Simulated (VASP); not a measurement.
# AlN: excitons from the Bethe-Salpeter equation, part 3 of 5

Wanted: the lowest vertical excitons of AlN and its absorption. The cell is of the wurtzite type, one of the forms listed for this formula. The start is a cell from a database of measured crystal structures.

VASP 6.6.1, plane waves and PAW; the level of theory is named at each step.

So far. Step 3 (Ground state): The cell has a gap of 4.21 eV on mesh and path and a pressure of -6.4 GPa, which holds the misfit of the given cell and coordinates with this functional, and any error of cutoff, mesh and data sets. Step 4 (Empty bands): WAVECAR now holds 96 bands for 16 electrons. Its independent-particle dielectric tensor has xx, yy, zz = 4.7, 4.7, 4.9 on this mesh, which isn't tested for convergence in mesh or bands and lacks local fields.

The database entry behind the starting cell differs from later determinations by our own check (inner coordinate u about 0.002 short), so it need not match the best structure at ambient conditions.

**5. evGW0**

This step: evGW0 on LDA; plane waves and PAW (Al_GW, N_GW) (VASP 6.6.1).

The lowest NBANDSGW levels in G are updated for four passes while W stays fixed, so the result depends less on the starting levels. LWAVE keeps the quasiparticle levels in WAVECAR, and the W files hold the screened interaction for the next step.

INCAR

```
SYSTEM = AlN
PREC = Accurate
ENCUT = 450
ISMEAR = 0
SIGMA = 0.01
LREAL = .FALSE.
GGA = CA
NBANDS = 96
ALGO = EVGW0
NELMGW = 4
ENCUTGW = 100
NOMEGA = 48
PRECFOCK = Fast
NBANDSGW = 16
LWAVE = .TRUE.
LCHARG = .FALSE.
```

POSCAR

```
AlN
1.0
    3.1130000000      0.0000000000      0.0000000000
   -1.5565000000      2.6959370820      0.0000000000
    0.0000000000      0.0000000000      4.9810000000
Al N
2 2
Direct
    0.6666666667      0.3333333333      0.4990517037
    0.3333333333      0.6666666667      0.9990517037
    0.6666666667      0.3333333333      0.8809482963
    0.3333333333      0.6666666667      0.3809482963
```

KPOINTS

```
Automatic mesh
0
Gamma
6 6 6
0 0 0
```

PAW data sets: Al_GW and N_GW (LDA family, release 64).

On the command line:

```sh
mpirun -np 8 vasp_std
```

The log of the run:

```text
[banner, memory and clock lines left out]
running    8 mpi-ranks, on    1 nodes
 distrk:  each k-point on    8 cores,    1 groups
 distr:  one band on    1 cores,    8 groups

 POSCAR found type information on POSCAR AlN
 POSCAR found :  2 types and       4 ions
 [... a notice as in an earlier step ...]

|                                                                             |
|           W    W    AA    RRRRR   N    N  II  N    N   GGGG   !!!           |
|           W    W   A  A   R    R  NN   N  II  NN   N  G    G  !!!           |
|           W    W  A    A  R    R  N N  N  II  N N  N  G       !!!           |
|           W WW W  AAAAAA  RRRRR   N  N N  II  N  N N  G  GGG   !            |
|           WW  WW  A    A  R   R   N   NN  II  N   NN  G    G                |
|           W    W  A    A  R    R  N    N  II  N    N   GGGG   !!!           |
|                                                                             |
|     The default for ENCUTGWSOFT is different in this version of VASP.       |
|     please manually set ENCUTGWSOFT =100 in the INCAR file.                 |
|                                                                             |

 LDA part: xc-table for (Slater(with rela. corr.)+CA(PZ))
 , standard interpolation
 found WAVECAR, reading the header
 POSCAR, INCAR and KPOINTS ok, starting setup
 FFT: planning ... GRIDC
 FFT: planning ... GRID_SOFT
 FFT: planning ... GRID
 reading WAVECAR
 the WAVECAR file was read successfully
 initial charge from wavefunction
 available memory per node:     79.99 GB, setting MAXMEM to     81908

 The Fermi energy was updated, please check that it is located mid-gap
 values below the HOMO (VB) or above the LUMO (CB) will cause erroneous energies
 E-fermi :   7.1275

 calculate exact exchange contribution
 the WAVEDER file was read successfully
energies w=
    0.000    0.000    0.756    0.000    1.509    0.000    2.256    0.000
    2.994    0.000    3.722    0.000    4.438    0.000    5.141    0.000
    5.831    0.000    6.508    0.000    7.173    0.000    7.828    0.000
    8.473    0.000    9.110    0.000    9.742    0.000   10.370    0.000
   10.997    0.000   11.625    0.000   12.257    0.000   12.896    0.000
   13.546    0.000   14.209    0.000   14.890    0.000   15.593    0.000
   16.323    0.000   17.085    0.000   17.887    0.000   18.734    0.000
   19.637    0.000   20.607    0.000   21.655    0.000   22.799    0.000
   24.057    0.000   25.454    0.000   27.023    0.000   28.803    0.000
   30.848    0.000   33.233    0.000   36.055    0.000   39.458    0.000
   43.648    0.000   48.939    0.000   55.838    0.000   65.201    0.000
   78.620    0.000   99.407    0.000  135.805    0.000  215.559    0.000
 responsefunction array rank=     120
 LDA part: xc-table for (Slater(with rela. corr.)+CA(PZ))
 , standard interpolation

 min. memory requirement per mpi rank    186.4 MB, per node   1490.9 MB

 allocating   6 responsefunctions rank=   120
 shmem allocating  48 responsefunctions rank=   120
 response function shared by NCSHMEM nodes    1
 Doing            6  frequencies on each core in blocks of           48
NQ=   1    0.0000    0.0000    0.0000,
|.........|.........|.........|.........|.........|.........|.........|.........
 performed        390000 updates of chi_q(r,r)
 total number of BLAS operations         30.59 Gflops
NQ=   2    0.1667    0.0000    0.0000,
|.........|.........|.........|.........|.........|.........|.........|.........
 performed       1081000 updates of chi_q(r,r)
 total number of BLAS operations         84.79 Gflops
NQ=   3    0.3333    0.0000    0.0000,
|.........|.........|.........|.........|.........|.........|.........|.........
 performed       1772000 updates of chi_q(r,r)
 total number of BLAS operations        137.89 Gflops
NQ=   4    0.5000    0.0000    0.0000,
|.........|.........|.........|.........|.........|.........|.........|.........
 performed       2297000 updates of chi_q(r,r)
 total number of BLAS operations        171.93 Gflops
NQ=   5    0.1667    0.1667    0.0000,
|.........|.........|.........|.........|.........|.........|.........|.........
 performed       3006000 updates of chi_q(r,r)
 total number of BLAS operations        225.35 Gflops
NQ=   6    0.3333    0.1667    0.0000,
|.........|.........|.........|.........|.........|.........|.........|.........
 performed       3826000 updates of chi_q(r,r)
 total number of BLAS operations        279.69 Gflops
NQ=   7    0.3333    0.3333    0.0000,
|.........|.........|.........|.........|.........|.........|.........|.........
 performed       4289000 updates of chi_q(r,r)
 total number of BLAS operations        309.75 Gflops
NQ=   8    0.0000    0.0000    0.1667,
|.........|.........|.........|.........|.........|.........|.........|.........
 performed       4722000 updates of chi_q(r,r)
 total number of BLAS operations        343.02 Gflops
NQ=   9    0.1667    0.0000    0.1667,
|.........|.........|.........|.........|.........|.........|.........|.........
 performed       5523000 updates of chi_q(r,r)
 total number of BLAS operations        404.63 Gflops
NQ=  10    0.3333    0.0000    0.1667,
|.........|.........|.........|.........|.........|.........|.........|.........
 performed       6324000 updates of chi_q(r,r)
 total number of BLAS operations        463.74 Gflops
NQ=  11    0.5000    0.0000    0.1667,
|.........|.........|.........|.........|.........|.........|.........|.........
 performed       6959000 updates of chi_q(r,r)
 total number of BLAS operations        508.69 Gflops
NQ=  12    0.1667    0.1667    0.1667,
|.........|.........|.........|.........|.........|.........|.........|.........
 performed       7816000 updates of chi_q(r,r)
 total number of BLAS operations        568.00 Gflops
NQ=  13    0.3333    0.1667    0.1667,
|.........|.........|.........|.........|.........|.........|.........|.........
 performed       8783000 updates of chi_q(r,r)
 total number of BLAS operations        632.10 Gflops
NQ=  14    0.3333    0.3333    0.1667,
|.........|.........|.........|.........|.........|.........|.........|.........
 performed       9308000 updates of chi_q(r,r)
 total number of BLAS operations        673.29 Gflops
NQ=  15    0.0000    0.0000    0.3333,
|.........|.........|.........|.........|.........|.........|.........|.........
 performed       9741000 updates of chi_q(r,r)
 total number of BLAS operations        710.77 Gflops
NQ=  16    0.1667    0.0000    0.3333,
|.........|.........|.........|.........|.........|.........|.........|.........
 performed      10542000 updates of chi_q(r,r)
 total number of BLAS operations        776.21 Gflops
[...]
performed      14717000 updates of chi_q(r,r)
 total number of BLAS operations       1082.12 Gflops
NQ=  23    0.1667    0.0000    0.5000,
|.........|.........|.........|.........|.........|.........|.........|.........
 performed      15408000 updates of chi_q(r,r)
 total number of BLAS operations       1137.42 Gflops
NQ=  24    0.3333    0.0000    0.5000,
|.........|.........|.........|.........|.........|.........|.........|.........
 performed      16099000 updates of chi_q(r,r)
 total number of BLAS operations       1184.22 Gflops
NQ=  25    0.5000    0.0000    0.5000,
|.........|.........|.........|.........|.........|.........|.........|.........
 performed      16624000 updates of chi_q(r,r)
 total number of BLAS operations       1219.79 Gflops
NQ=  26    0.1667    0.1667    0.5000,
|.........|.........|.........|.........|.........|.........|.........|.........
 performed      17333000 updates of chi_q(r,r)
 total number of BLAS operations       1274.31 Gflops
NQ=  27    0.3333    0.1667    0.5000,
|.........|.........|.........|.........|.........|.........|.........|.........
 performed      18153000 updates of chi_q(r,r)
 total number of BLAS operations       1332.29 Gflops
NQ=  28    0.3333    0.3333    0.5000,
|.........|.........|.........|.........|.........|.........|.........|.........
 performed      18616000 updates of chi_q(r,r)
 total number of BLAS operations       1362.35 Gflops
 resolving degeneracies of screened two electron integrals

 calculate QP shifts <psi_nk| G(iteration)W_0 |psi_nk>: iteration 3
 allocating   6 responsefunctions rank=   120
 shmem allocating  48 responsefunctions rank=   120
 response function shared by NCSHMEM nodes    1
 Doing            6  frequencies on each core in blocks of           48
NQ=   1    0.0000    0.0000    0.0000,
|.........|.........|.........|.........|.........|.........|.........|.........
 performed        390000 updates of chi_q(r,r)
 total number of BLAS operations         30.59 Gflops
NQ=   2    0.1667    0.0000    0.0000,
|.........|.........|.........|.........|.........|.........|.........|.........
 performed       1081000 updates of chi_q(r,r)
 total number of BLAS operations         84.79 Gflops
NQ=   3    0.3333    0.0000    0.0000,
|.........|.........|.........|.........|.........|.........|.........|.........
 performed       1772000 updates of chi_q(r,r)
 total number of BLAS operations        137.89 Gflops
NQ=   4    0.5000    0.0000    0.0000,
|.........|.........|.........|.........|.........|.........|.........|.........
 performed       2297000 updates of chi_q(r,r)
 total number of BLAS operations        171.93 Gflops
NQ=   5    0.1667    0.1667    0.0000,
|.........|.........|.........|.........|.........|.........|.........|.........
 performed       3006000 updates of chi_q(r,r)
 total number of BLAS operations        225.35 Gflops
NQ=   6    0.3333    0.1667    0.0000,
|.........|.........|.........|.........|.........|.........|.........|.........
 performed       3826000 updates of chi_q(r,r)
 total number of BLAS operations        279.69 Gflops
NQ=   7    0.3333    0.3333    0.0000,
|.........|.........|.........|.........|.........|.........|.........|.........
 performed       4289000 updates of chi_q(r,r)
 total number of BLAS operations        309.75 Gflops
NQ=   8    0.0000    0.0000    0.1667,
|.........|.........|.........|.........|.........|.........|.........|.........
 performed       4722000 updates of chi_q(r,r)
 total number of BLAS operations        343.02 Gflops
NQ=   9    0.1667    0.0000    0.1667,
|.........|.........|.........|.........|.........|.........|.........|.........
 performed       5523000 updates of chi_q(r,r)
 total number of BLAS operations        404.63 Gflops
NQ=  10    0.3333    0.0000    0.1667,
|.........|.........|.........|.........|.........|.........|.........|.........
 performed       6324000 updates of chi_q(r,r)
 total number of BLAS operations        463.74 Gflops
NQ=  11    0.5000    0.0000    0.1667,
|.........|.........|.........|.........|.........|.........|.........|.........
 performed       6959000 updates of chi_q(r,r)
 total number of BLAS operations        508.69 Gflops
NQ=  12    0.1667    0.1667    0.1667,
|.........|.........|.........|.........|.........|.........|.........|.........
 performed       7816000 updates of chi_q(r,r)
 total number of BLAS operations        568.00 Gflops
NQ=  13    0.3333    0.1667    0.1667,
|.........|.........|.........|.........|.........|.........|.........|.........
 performed       8783000 updates of chi_q(r,r)
 total number of BLAS operations        632.10 Gflops
NQ=  14    0.3333    0.3333    0.1667,
|.........|.........|.........|.........|.........|.........|.........|.........
 performed       9308000 updates of chi_q(r,r)
 total number of BLAS operations        673.29 Gflops
NQ=  15    0.0000    0.0000    0.3333,
|.........|.........|.........|.........|.........|.........|.........|.........
 performed       9741000 updates of chi_q(r,r)
 total number of BLAS operations        710.77 Gflops
NQ=  16    0.1667    0.0000    0.3333,
|.........|.........|.........|.........|.........|.........|.........|.........
 performed      10542000 updates of chi_q(r,r)
 total number of BLAS operations        776.21 Gflops
NQ=  17    0.3333    0.0000    0.3333,
|.........|.........|.........|.........|.........|.........|.........|.........
 performed      11343000 updates of chi_q(r,r)
 total number of BLAS operations        834.09 Gflops
NQ=  18    0.5000    0.0000    0.3333,
|.........|.........|.........|.........|.........|.........|.........|.........
 performed      11978000 updates of chi_q(r,r)
 total number of BLAS operations        873.49 Gflops
NQ=  19    0.1667    0.1667    0.3333,
|.........|.........|.........|.........|.........|.........|.........|.........
 performed      12835000 updates of chi_q(r,r)
 total number of BLAS operations        935.37 Gflops
NQ=  20    0.3333    0.1667    0.3333,
|.........|.........|.........|.........|.........|.........|.........|.........
 performed      13802000 updates of chi_q(r,r)
 total number of BLAS operations       1003.78 Gflops
NQ=  21    0.3333    0.3333    0.3333,
|.........|.........|.........|.........|.........|.........|.........|.........
 performed      14327000 updates of chi_q(r,r)
 total number of BLAS operations       1040.12 Gflops
NQ=  22    0.0000    0.0000    0.5000,
|.........|.........|.........|.........|.........|.........|.........|.........
 performed      14717000 updates of chi_q(r,r)
 total number of BLAS operations       1082.12 Gflops
NQ=  23    0.1667    0.0000    0.5000,
|.........|.........|.........|.........|.........|.........|.........|.........
 performed      15408000 updates of chi_q(r,r)
 total number of BLAS operations       1137.42 Gflops
NQ=  24    0.3333    0.0000    0.5000,
|.........|.........|.........|.........|.........|.........|.........|.........
 performed      16099000 updates of chi_q(r,r)
 total number of BLAS operations       1184.22 Gflops
NQ=  25    0.5000    0.0000    0.5000,
|.........|.........|.........|.........|.........|.........|.........|.........
 performed      16624000 updates of chi_q(r,r)
 total number of BLAS operations       1219.79 Gflops
NQ=  26    0.1667    0.1667    0.5000,
|.........|.........|.........|.........|.........|.........|.........|.........
 performed      17333000 updates of chi_q(r,r)
 total number of BLAS operations       1274.31 Gflops
NQ=  27    0.3333    0.1667    0.5000,
|.........|.........|.........|.........|.........|.........|.........|.........
 performed      18153000 updates of chi_q(r,r)
 total number of BLAS operations       1332.29 Gflops
NQ=  28    0.3333    0.3333    0.5000,
|.........|.........|.........|.........|.........|.........|.........|.........
 performed      18616000 updates of chi_q(r,r)
 total number of BLAS operations       1362.35 Gflops
 resolving degeneracies of screened two electron integrals

 calculate QP shifts <psi_nk| G(iteration)W_0 |psi_nk>: iteration 4
 writing wavefunctions
 entering main loop
```

It took 19 min on 8 MPI ranks of AMD EPYC 7R43, shared host; peak memory 1.7 GiB; 2.5 h of CPU time.

(Continued in part 4 of 5.)

[Lines on the potential files, build, host, timing and source positions are cut from VASP's logs without a mark.]

[Logs are printed without paths, hosts, clocks, repeated set-up lines and the standing remarks that a program may print on its own settings, such as how far it seeks lower states.]

[Hosts, paths, dates, database ids (printed as entryN), source tags and the programs' standing remarks are cut or masked in the printed files.]

[Pressures printed for these runs are not shown converged in the cutoff: they can be off by several GPa and have the wrong sign.]

[In band tables of VASP the shares of atoms and orbitals are scaled to a sum of 1 inside the atoms' spheres.]
